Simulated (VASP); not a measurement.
OSZICAR of a VASP run on CdTe:

**OSZICAR**
```
       N       E                     dE             d eps       ncg     rms          rms(c)
DAV:   1    -0.282456705231E+02   -0.28246E+02   -0.65151E-06  1576   0.141E-02    0.513E-03
DAV:   2    -0.282456703251E+02    0.19805E-06   -0.10401E-06  1128   0.850E-03    0.122E-03
DAV:   3    -0.282456702400E+02    0.85040E-07   -0.28582E-07  1096   0.175E-03    0.123E-03
DAV:   4    -0.282456702052E+02    0.34819E-07   -0.42549E-08  1016   0.951E-04
   1 F= -.28245670E+02 E0= -.28245670E+02  d E =-.350016E-11
```

### Question
Which electronic solver shows in the log?

### Answer
It is blocked Davidson (ALGO = Normal, or the opening steps of other solvers). The INCAR had ALGO = Normal.

### Question
Can the final energy be trusted as converged?

### Answer
The calculation finished and met its thresholds. It stopped with EDIFF = 1E-6, NELM = 100 (PBE GGA, plane waves, VASP's PBE PAW potentials (set 64)).

The cell is a 12-atom supercell, built from CdTe (zinc blende) with (111) planes slid along <112> and the atoms left unrelaxed, so the energy isn't that of the perfect crystal.
